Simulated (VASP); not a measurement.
An input for the unnamed code (written as the equivalent of a VASP run, and not itself run):

Unnamed-code input:
```yaml
crystal:
  lattice:
    - [5.3104630, 0.0000000, 0.0000000]
    - [0.0000000, 3.4384970, 0.0000000]
    - [0.0000000, 0.0000000, 5.7499550]
  atoms:
    - { symbol: Ni, position: [0.5055400, 0.2500000, 0.6907300] }
    - { symbol: Ni, position: [0.4944600, 0.7500000, 0.3092700] }
    - { symbol: Ni, position: [0.9944600, 0.7500000, 0.1907300] }
    - { symbol: Ni, position: [0.0055400, 0.2500000, 0.8092700] }
    - { symbol: Ge, position: [0.6896600, 0.2500000, 0.0869800] }
    - { symbol: Ge, position: [0.3103400, 0.7500000, 0.9130200] }
    - { symbol: Ge, position: [0.8103400, 0.7500000, 0.5869800] }
    - { symbol: Ge, position: [0.1896600, 0.2500000, 0.4130200] }
kpoints:
  mp_grid: { grid: [4, 5, 3] }
hamiltonian:
  xc: pbe
  pseudopotentials: { kind: paw }
magnetization: { noncollinear: true, spin_orbit: true }
scf:
  occupations: { method: gaussian, width: 0.05 }
  max_iter: 100
output: { forces: true, stress: true, eigenvalues: true }
```

### Question
Write the VASP files for the same calculation (PBE+SOC).

### Answer
Several could match; the one computed here: 
### KPOINTS
```
Automatic mesh
0
Gamma
4 5 3
0 0 0
```

INCAR:
```
# general
SYSTEM         =  NiGe
PREC           =  Accurate
ENCUT          =  300   # plane-wave cut-off (eV)
LREAL          =  .FALSE.   # projection in real space or not
LASPH          =  .TRUE.

# electronic loop
EDIFF          =  1E-6
NELM           =  100
ALGO           =  Normal   # blocked Davidson
LMAXMIX        =  4

# smearing
ISMEAR         =  0
SIGMA          =  0.05   # width (eV)

# functional
GGA            =  PE   # PBE
GGA_COMPAT     =  .FALSE.

# spin
MAGMOM         =  24*0.0
LSORBIT        =  .TRUE.
LNONCOLLINEAR  =  .TRUE.

# ions
ISIF           =  2   # forces and stress, cell fixed

# output
LWAVE          =  .FALSE.
LCHARG         =  .FALSE.
LORBIT         =  11
```

File POSCAR:
```
NiGe
5.3104630
  1.0000000000   0.0000000000   0.0000000000
  0.0000000000   0.6474947665   0.0000000000
  0.0000000000   0.0000000000   1.0827596388
Ni Ge
4 4
direct
  0.5055400000   0.2500000000   0.6907300000
  0.4944600000   0.7500000000   0.3092700000
  0.9944600000   0.7500000000   0.1907300000
  0.0055400000   0.2500000000   0.8092700000
  0.6896600000   0.2500000000   0.0869800000
  0.3103400000   0.7500000000   0.9130200000
  0.8103400000   0.7500000000   0.5869800000
  0.1896600000   0.2500000000   0.4130200000
```

POTCAR, in this order: Ni Ge_d (PBE.64 set). Program: vasp_ncl.

The two are equivalent in intent, not identical: each code has its own PAW files, so the cut-off isn't converted (ENCUT is set for VASP's; basis.ecutwfc is left out, and the unnamed code then takes the one that its files recommend); the unnamed code stops its SCF on the density residual and VASP on the energy change (EDIFF).

The structure comes from a computed database's NiGe entry (Pnma); how it stands against other phases isn't given here. The cell was not relaxed at this level. The k-mesh is coarse (spacing up to 0.37 per Å, 2π included), so the numbers may not be converged in it. The run is one of a series of settings (GGA_COMPAT = .FALSE., LNONCOLLINEAR = .TRUE., LSORBIT = .TRUE., MAGMOM = 0.0 0.0 0.0 0.0 0.0 0.0 0.0 0.0 0.0 0.0 0.0 0.0 0.0 0.0 0.0 0.0 0.0 0.0 0.0 0.0 0.0 0.0 0.0 0.0, program vasp_ncl against the base run), some of them coarse on purpose.
